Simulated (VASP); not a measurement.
# Ga2AsP (R-3m) in VASP: single point with PBE

Aim: the single point of Ga2AsP with PBE.

Everything below comes from runs of VASP 6.6.1. Logs are shortened: lines on timing, memory, paths and dates and some standing lists are left out, and cuts for length are marked.

## Step 1: The cell of the first run

Symmetry: R-3m, No. 166, trigonal system. The conventional cell has a = 3.667 Å, b = 3.667 Å, c = 18.366 Å, α = 90.00°, β = 90.00°, γ = 120.00°. Within 3.4 Å of P (site symmetry -3m) lie 6 Ga at 2.55 Å. As (site symmetry -3m) has 6 Ga at 2.67 Å within 3.5 Å. Ga (site symmetry 3m) has 3 P at 2.55 Å and 3 As at 2.67 Å within 3.4 Å.

## Step 2: Single point, PBE

INCAR reads:

```
ALGO = Normal
EDIFF = 1E-6
ENCUT = 500
GGA = PE
GGA_COMPAT = False
ISIF = 2
ISMEAR = -1
LASPH = True
LCHARG = False
LREAL = False
LWAVE = False
NBANDS = 26
NELM = 120
PREC = Accurate
SIGMA = 0.02
```

KPOINTS reads:

```
k-points
0
Gamma
  6 6 6
```

POSCAR reads:

```
Ga2AsP
1.0
    1.8336328587      1.0586484246      6.1219575908
   -1.8336328587      1.0586484246      6.1219575908
    0.0000000000     -2.1172968491      6.1219575908
P As Ga
1 1 2
Direct
    1.0000000000      0.0000000000      0.0000000000
    0.5000000000      0.5000000000      0.5000000000
    0.2556345104      0.2556345104      0.2556345104
    0.7443654896      0.7443654896      0.7443654896
```

Potentials or basis: VASP PAW PBE potentials, release 64 (P, As, Ga_d).

Started as:

```sh
> cat potpaw_PBE.64/P/POTCAR potpaw_PBE.64/As/POTCAR potpaw_PBE.64/Ga_d/POTCAR > POTCAR
> mpirun -np 1 vasp_std > vasp.out
```

OUTCAR:

```text
EDIFF = 1E-6
   ENCUT = 500
   GGA = PE
   ISIF = 2
   ISMEAR = -1
   LASPH = True
   LREAL = False
   NELM = 120
   PREC = Accurate

 ion  position               nearest neighbor table
   1  0.000  0.000  0.000-   4 2.55   3 2.55   4 2.55   4 2.55   3 2.55   3 2.55
   2  0.500  0.500  0.500-   3 2.67   4 2.67   3 2.67   3 2.67   4 2.67   4 2.67
   3  0.256  0.256  0.256-   1 2.55   1 2.55   1 2.55   2 2.67   2 2.67   2 2.67
   4  0.744  0.744  0.744-   1 2.55   1 2.55   1 2.55   2 2.67   2 2.67   2 2.67

  LATTYP: Found a trigonal (rhomboedric) cell.
 ALAT       =     6.4777550657
 COS(alpha) =     0.8397471668

  Lattice vectors:

 A1 = (   1.8336328587,   1.0586484246,   6.1219575908)
 A2 = (  -1.8336328587,   1.0586484246,   6.1219575908)
 A3 = (   0.0000000000,  -2.1172968491,   6.1219575908)

Analysis of symmetry for initial positions (statically):
=====================================================================
 Subroutine PRICEL returns:
 Original cell was already a primitive cell.

 Routine SETGRP: Setting up the symmetry group for a
 trigonal (rhombohedral) supercell.

 Subroutine GETGRP returns: Found 12 space group operations
 (whereof 12 operations were pure point group operations)
 out of a pool of 12 trial point group operations.

The static configuration has the point symmetry D_3d.

Analysis of symmetry for dynamics (positions and initial velocities):
=====================================================================
 Subroutine PRICEL returns:
 Original cell was already a primitive cell.

 Routine SETGRP: Setting up the symmetry group for a
 trigonal (rhombohedral) supercell.

 Subroutine GETGRP returns: Found 12 space group operations
 (whereof 12 operations were pure point group operations)
 out of a pool of 12 trial point group operations.

The dynamic configuration has the point symmetry D_3d.

 Subroutine INISYM returns: Found 12 space group operations
 (whereof 12 operations are pure point group operations),
 and found     1 'primitive' translations

----------------------------------------------------------------------------------------

                                     Primitive cell

  volume of cell :      71.3027

  direct lattice vectors                    reciprocal lattice vectors
     1.833632859  1.058648425  6.121957591     0.272682723  0.157433443  0.054448815
    -1.833632859  1.058648425  6.121957591    -0.272682723  0.157433443  0.054448815
     0.000000000 -2.117296849  6.121957591     0.000000000 -0.314866886  0.054448815

  length of vectors
     6.477755066  6.477755066  6.477755066     0.319540028  0.319540028  0.319540028

  position of ions in fractional coordinates (direct lattice)
     0.000000000  0.000000000  0.000000000
     0.500000000  0.500000000  0.500000000
     0.255634510  0.255634510  0.255634510
     0.744365490  0.744365490  0.744365490

  ion indices of the primitive-cell ions
   primitive index   ion index
                 1           1
                 2           2
                 3           3
                 4           4

----------------------------------------------------------------------------------------

 KPOINTS: k-points

Automatic generation of k-mesh.
 Grid dimensions read from file:
 generate k-points for:    6    6    6

 Generating k-lattice:

  Cartesian coordinates                     Fractional coordinates (reciprocal lattice)
     0.045447120  0.026238907  0.009074802     0.166666667  0.000000000  0.000000000
    -0.045447120  0.026238907  0.009074802     0.000000000  0.166666667  0.000000000
     0.000000000 -0.052477814  0.009074802    -0.000000000 -0.000000000  0.166666667

  Length of vectors
     0.053256671  0.053256671  0.053256671

  Shift w.r.t. Gamma in fractional coordinates (k-lattice)
     0.000000000  0.000000000  0.000000000

 Subroutine IBZKPT returns following result:
 ===========================================

 Found     32 irreducible k-points:

 Following reciprocal coordinates:
            Coordinates               Weight
  0.000000  0.000000  0.000000      1.000000
  0.166667  0.000000  0.000000      6.000000
  0.333333  0.000000  0.000000      6.000000
  0.500000  0.000000  0.000000      3.000000
  0.166667  0.166667  0.000000      6.000000
  0.333333  0.166667  0.000000     12.000000
[... 16 lines left out ...]
  0.500000  0.500000  0.166667      6.000000
 -0.333333  0.500000  0.166667     12.000000
 [... further k-points ...]
   k-points           NKPTS =     32   k-points in BZ     NKDIM =     32   number of bands    NBANDS=     26
   number of dos      NEDOS =    301   number of ions     NIONS =      4
   total plane-waves  NPLWV = 110592
   dimension x,y,z NGX =    48 NGY =   48 NGZ =   48
   dimension x,y,z NGXF=    96 NGYF=   96 NGZF=   96
   ions per type =               1   1   2
   NGX,Y,Z   is equivalent  to a cutoff of  12.32, 12.32, 12.32 a.u.
   NGXF,Y,Z  is equivalent  to a cutoff of  24.64, 24.64, 24.64 a.u.
 SYSTEM =  unknown system
   PREC   = accura    normal or accurate (medium, high low for compatibility)
   ISTART =      0    job   : 0-new  1-cont  2-samecut
   ICHARG =      2    charge: 1-file 2-atom 10-const
   ISPIN  =      1    spin polarized calculation?
   LNONCOLLINEAR =      F non collinear calculations
   LSORBIT =      F    spin-orbit coupling
   LASPH  =      T    aspherical Exc in radial PAW
   ENCUT  =  500.0 eV  36.75 Ry    6.06 a.u.  11.81 11.81 11.81*2*pi/ulx,y,z
   NELM   =    120;   NELMIN=  2; NELMDL= -5     # of ELM steps
   EDIFF  = 0.1E-05   stopping-criterion for ELM
   LREAL  =      F    real-space projection
   EDIFFG = 0.1E-04   stopping-criterion for IOM
   NSW    =      0    number of steps for IOM
   IBRION =     -1    ionic relax: 0-MD 1-quasi-New 2-CG
   NFREE  =      0    steps in history (QN), initial steepest desc. (CG)
   ISIF   =      2    stress and relaxation
   ISYM   =      2    0-nonsym 1-usesym 2-fastsym
   POTIM  = 0.5000    time-step for ionic-motion
   TEBEG  =    0.0;   TEEND  =   0.0 temperature during run
   PSTRESS=    0.0 pullay stress
   NELECT =      36.0000    total number of electrons
   NUPDOWN=      -1.0000    fix difference up-down
   EMIN   =  10.00;   EMAX   =-10.00  energy-range for DOS
   EFERMI =   0.00;   METHOD = LEGACY
   ISMEAR =    -1;   SIGMA  =   0.02  broadening in eV -4-tet -1-fermi 0-gaus
   EFERMI_NEDOS =   21; number of points for ismear=-14 and -15
   IALGO  =     38    algorithm
   IMIX   =      4    mixing-type and parameters
     AMIX     =   0.40;   BMIX     =  1.00
     AMIX_MAG =   1.60;   BMIX_MAG =  1.00
  volume/ion in A,a.u.               =      17.83       120.29
  Fermi-wavevector in a.u.,A,eV,Ry     =   1.303588  2.463425 23.120955  1.699342
  Thomas-Fermi vector in A             =   2.434580
   LORBIT       =      0    0 simple, 1 ext, 2 COOP (PROOUT), +10 PAW based schemes
   GGA     = PE    functional components
   LHFCALC =     F    Hartree Fock is set to
   AEXX    =    0.0000 exact exchange contribution
   IVDW    =     0    specifies the selected vdW correction
   LEPSILON=     F    determine dielectric tensor
   LRPA    =     F    only Hartree local field effects (RPA)
 non-spin polarized calculation
  energy-cutoff  :      500.00
  volume of cell :       71.30
 maximum number of plane-waves:      1834
   NGX = 23   NGY = 23   NGZ = 23

 number of electron      35.9999994 magnetization

 Free energy of the ion-electron system (eV)
  ---------------------------------------------------
  ext. energy  EPLUGINS =         0.00000000
  ---------------------------------------------------
  free energy    TOTEN  =       -15.96850164 eV

  energy without entropy =      -15.96439637  energy(sigma->0) =      -15.96644900

 E-fermi :   6.1090     XC(G=0): -10.9174

 val. band max:        6.0892114738   @ k =   0.3333   0.1667   0.0000
 cond. band min:       6.1239982793   @ k =  -0.3333   0.3333   0.3333
 fundamental gap:      0.0347868056
 Fermi energy:         6.1089592775

 k-point     1 :       0.0000    0.0000    0.0000
  band No.  band energies     occupation
      1      -8.6715      2.00000
      2      -8.6715      2.00000
      3      -8.6340      2.00000
      4      -8.6340      2.00000
      5      -8.6227      2.00000
      6      -8.6124      2.00000
[... 18 lines left out ...]
     25      13.4437      0.00000
     26      13.4437      0.00000

 k-point     2 :       0.1667    0.0000    0.0000
  band No.  band energies     occupation
      1      -8.7062      2.00000
      2      -8.6615      2.00000
      3      -8.6511      2.00000
      4      -8.6333      2.00000
      5      -8.6181      2.00000
      6      -8.6100      2.00000
[... 18 lines left out ...]
     25      13.1995      0.00000
     26      13.6362      0.00000

 k-point     3 :       0.3333    0.0000    0.0000
  band No.  band energies     occupation
      1      -8.7612      2.00000
      2      -8.7022      2.00000
      3      -8.6491      2.00000
      4      -8.6317      2.00000
      5      -8.6252      2.00000
      6      -8.6094      2.00000
[... 18 lines left out ...]
     25      12.9714      0.00000
     26      14.0176      0.00000

 k-point     4 :       0.5000    0.0000    0.0000
  band No.  band energies     occupation
      1      -8.7742      2.00000
      2      -8.7404      2.00000
      3      -8.6481      2.00000
      4      -8.6290      2.00000
      5      -8.6285      2.00000
      6      -8.6172      2.00000
[... 18 lines left out ...]
     25      13.7385      0.00000
     26      13.8383      0.00000

 k-point     5 :       0.1667    0.1667    0.0000
  band No.  band energies     occupation
      1      -8.7136      2.00000
      2      -8.6562      2.00000
      3      -8.6429      2.00000
      4      -8.6404      2.00000
      5      -8.6187      2.00000
      6      -8.6103      2.00000
[... 18 lines left out ...]
     25      12.3949      0.00000
     26      13.9542      0.00000

 k-point     6 :       0.3333    0.1667    0.0000
  band No.  band energies     occupation
      1      -8.7549      2.00000
      2      -8.6794      2.00000
      3      -8.6462      2.00000
      4      -8.6417      2.00000
      5      -8.6193      2.00000
      6      -8.6095      2.00000
[... 427 lines left out ...]
 k-point    21 :      -0.3333    0.3333    0.1667
  band No.  band energies     occupation
      1      -8.7807      2.00000
      2      -8.7295      2.00000
      3      -8.6539      2.00000
      4      -8.6289      2.00000
      5      -8.6274      2.00000
      6      -8.6110      2.00000
[... 18 lines left out ...]
     25      14.6168      0.00000
     26      15.0036      0.00000

 k-point    22 :      -0.1667    0.3333    0.1667
  band No.  band energies     occupation
      1      -8.8021      2.00000
      2      -8.6896      2.00000
      3      -8.6657      2.00000
      4      -8.6300      2.00000
      5      -8.6243      2.00000
      6      -8.6113      2.00000
[... 18 lines left out ...]
     25      13.8426      0.00000
     26      15.6531      0.00000

 k-point    23 :       0.5000    0.5000    0.1667
  band No.  band energies     occupation
      1      -8.7991      2.00000
      2      -8.6700      2.00000
      3      -8.6657      2.00000
      4      -8.6367      2.00000
      5      -8.6182      2.00000
      6      -8.6161      2.00000
[... 18 lines left out ...]
     25      15.1094      0.00000
     26      15.2803      0.00000

 k-point    24 :      -0.3333    0.5000    0.1667
  band No.  band energies     occupation
      1      -8.8015      2.00000
      2      -8.7121      2.00000
      3      -8.6561      2.00000
      4      -8.6314      2.00000
      5      -8.6237      2.00000
      6      -8.6153      2.00000
[... 18 lines left out ...]
     25      14.2082      0.00000
     26      14.8218      0.00000

 [... further k-points ...]

------------------------ aborting loop because EDIFF is reached ----------------------------------------

  FORCE on cell =-STRESS in cart. coord.  units (eV):
  Direction    XX          YY          ZZ          XY          YZ          ZX
  --------------------------------------------------------------------------------------
  -------------------------------------------------------------------------------------
  Total        0.8031958      0.8031958      1.7749792      0.0000000      0.0000000      0.0000000
  in kB       18.0478836     18.0478836     39.8839475      0.0000000      0.0000000      0.0000000
  external PRESSURE =      25.3265716 kB  Pullay stress =       0.0000000 kB

 VOLUME and BASIS-vectors are now :
 -----------------------------------------------------------------------------
  energy-cutoff  :      500.00
  volume of cell :       71.30
      direct lattice vectors                 reciprocal lattice vectors
     1.833632859  1.058648425  6.121957591     0.272682723  0.157433443  0.054448815
    -1.833632859  1.058648425  6.121957591    -0.272682723  0.157433443  0.054448815
     0.000000000 -2.117296849  6.121957591     0.000000000 -0.314866886  0.054448815

 POSITION                                       TOTAL-FORCE (eV/Angst)
 -----------------------------------------------------------------------------------
      0.00000      0.00000      0.00000         0.000000     -0.000000      0.000000
      0.00000      0.00000      9.18294        -0.000000     -0.000000      0.000000
      0.00000      0.00000      4.69495        -0.000000      0.000000      0.138223
      0.00000      0.00000     13.67092        -0.000000     -0.000000     -0.138223
 -----------------------------------------------------------------------------------
    total drift:                                0.000000      0.000000     -0.000000

  FREE ENERGIE OF THE ION-ELECTRON SYSTEM (eV)
  ---------------------------------------------------
  free  energy   TOTEN  =       -15.9685016359 eV

  energy  without entropy=      -15.9643963665  energy(sigma->0) =      -15.96644900
```

Wall time 2 min (1 thread of Intel Xeon (Emerald Rapids), shared host); peak memory 0.35 GiB.

Results:

| Quantity | Value |
| --- | --- |
| Free energy | -15.9685 eV |
| Pressure | 2.5 GPa |
| Largest force | 0.138 eV/Å |
| Band gap on the k mesh | zero (bands 18 and 19 overlap by 1.59 eV) |

Forces on the atoms (eV/Å):
```
P    0.000  0.000  0.000
As   0.000  0.000  0.000
Ga   0.000  0.000  0.138
Ga   0.000  0.000 -0.138
```

Stress tensor (GPa, compression positive):
```
1.80 0.00 0.00
0.00 1.80 0.00
0.00 0.00 3.99
```

The gap in the log of VASP goes by the Fermi energy; the results here count the filled bands.